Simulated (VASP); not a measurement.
Crystal: TaPbO4.

```
Ta Pb O
1.0
    -2.65000    2.65000    5.70000
     2.65000   -2.65000    5.70000
     2.65000    2.65000   -5.70000
Ta Pb O
2 2 8
Direct
  0.00000 0.00000 0.00000
  0.75000 0.25000 0.50000
  0.25000 0.75000 0.50000
  0.50000 0.50000 0.00000
  0.16500 0.76500 0.10000
  0.66500 0.06500 0.90000
  0.93500 0.83500 0.60000
  0.23500 0.33500 0.40000
  0.58500 0.48500 0.40000
  0.08500 0.18500 0.60000
  0.81500 0.41500 0.90000
  0.51500 0.91500 0.10000
```

The cell was built by a generator and needn't be a form met in nature.

* Program: VASP 6.6.1
* Task: relaxation of cell and atoms
* Functional: PBE
* Potentials or basis: VASP PAW PBE potentials, release 64 (Ta_pv, Pb_d, O)
* Cutoff: 520 eV
* k mesh: 4 × 4 × 4
* Occupations: gaussian, width 0.15 eV
* Spin: no spin polarisation

At the start: pressure 13.9 GPa; volume 13.34 Å³/atom.

Task: How do energy, volume and symmetry change on relaxing?

Result: Over 12 steps the energy falls by 65.5 meV/atom and the volume is 13.74 Å³/atom (+2.9 %); space group I4_1/a (No. 88, to 0.05 Å).

Step by step:
```csv
step,energy change (eV),largest force (eV/Å),pressure (GPa),volume (Å³)
1,0.0000,2.2890,13.93,160.11
2,2.0934,3.2770,-20.79,188.54
3,-0.6108,0.3408,-0.91,168.23
4,-0.6139,0.2893,0.00,167.71
5,-0.6140,0.2819,0.14,167.55
6,-0.6391,0.2484,-0.05,167.81
7,-0.6929,0.1793,-0.50,168.57
8,-0.6990,0.2415,-1.54,170.09
9,-0.7122,0.1901,-1.23,169.40
10,-0.7339,0.2038,-0.70,168.23
11,-0.7698,0.2863,1.23,164.73
12,-0.7860,0.0464,-0.43,164.83
```

Final structure:
```cif
data_structure
_symmetry_space_group_name_H-M 'P 1'
_symmetry_Int_Tables_number 1
_cell_length_a 6.8684
_cell_length_b 6.8684
_cell_length_c 6.8684
_cell_angle_alpha 134.017
_cell_angle_beta 134.017
_cell_angle_gamma 67.062
_cell_volume 164.83
loop_
_atom_site_label
_atom_site_type_symbol
_atom_site_fract_x
_atom_site_fract_y
_atom_site_fract_z
_atom_site_occupancy
Ta1 Ta 0.00000 0.00000 0.00000 1
Ta2 Ta 0.75000 0.25000 0.50000 1
Pb1 Pb 0.25000 0.75000 0.50000 1
Pb2 Pb 0.50000 0.50000 0.00000 1
O1 O 0.15007 0.73482 0.06445 1
O2 O 0.67036 0.08562 0.93555 1
O3 O 0.91438 0.84993 0.58474 1
O4 O 0.26518 0.32964 0.41526 1
O5 O 0.59993 0.51518 0.43555 1
O6 O 0.07964 0.16438 0.56445 1
O7 O 0.83562 0.40007 0.91526 1
O8 O 0.48482 0.92036 0.08474 1
```

Caveat: the k mesh is coarse (spacing up to 0.42 Å⁻¹), so the values aren't converged.

Run time: the PBE cell relaxation behind this (12 atoms in its input) needed 5.6 min (wall time) on 2 MPI ranks of AMD EPYC 9R45 (Zen 5). The command was `mpirun -np 2 vasp_std > vasp.out`. The host was shared, so the time is rough.
